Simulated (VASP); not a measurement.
Level of theory: RPBE GGA, VASP's PBE PAW potentials (set 64) (plane waves; VASP).

The input files of a VASP run:

INCAR:
```
ALGO=Normal
EDIFF=1E-6
EDIFFG=-0.01
ENCUT=520
GGA=RP
IBRION=2
ISIF=3
ISMEAR=1
LASPH=.TRUE.
LCHARG=.FALSE.
LMAXMIX=4
LREAL=.FALSE.
LWAVE=.FALSE.
NELM=100
NSW=60
PREC=Accurate
SIGMA=0.1
SYSTEM=CuZn
```

File KPOINTS:
```
Automatic mesh
0
Gamma
11 11 11
0 0 0
```

File POSCAR:
```
CuZn
1
    3.0033643153     0.0000000000     0.0000000000
    0.0000000000     3.0033643153     0.0000000000
   -0.0000000000    -0.0000000000     3.0033643153
Zn Cu
1 1
Direct
  0.5000000000   0.5000000000   0.5000000000
  0.0000000000   0.0000000000   0.0000000000
```

POTCAR, in this order: Zn Cu (PBE.64 set). Program: vasp_std.

Q: Estimate the energy per atom (σ→0), volume per atom, band gap (on the k-mesh).

A: 
The energy per atom (σ→0) comes out as -2.084 eV/atom, the band gap (on the k-mesh) is none (metal, semimetal or under 0.01 eV) and the volume per atom is 13.57 Å³/atom.

File OSZICAR:
```
...
       N       E                     dE             d eps       ncg     rms          rms(c)
DAV:   1    -0.416995936366E+01   -0.18207E-02   -0.24434E-02  1687   0.378E+00    0.336E-01
DAV:   2    -0.416889680776E+01    0.10626E-02   -0.15489E-02  1715   0.321E+00    0.172E-01
DAV:   3    -0.416823577190E+01    0.66104E-03   -0.41588E-03  1751   0.191E+00    0.877E-02
DAV:   4    -0.416815726398E+01    0.78508E-04   -0.19252E-04  2294   0.380E-01    0.351E-02
DAV:   5    -0.416813383750E+01    0.23426E-04   -0.18946E-05  2711   0.785E-02    0.241E-03
DAV:   6    -0.416813408461E+01   -0.24711E-06   -0.86320E-07  1065   0.199E-02
   2 F= -.41681341E+01 E0= -.41680616E+01  d E =0.467879E-05
```

The compound is CuZn in the CsCl type structure. This run relaxes it. Symmetry was kept, so distortions that lower it aren't found. The start is the result of an earlier pass. The electron count is odd and the run is not spin-polarised, which forces a metal.
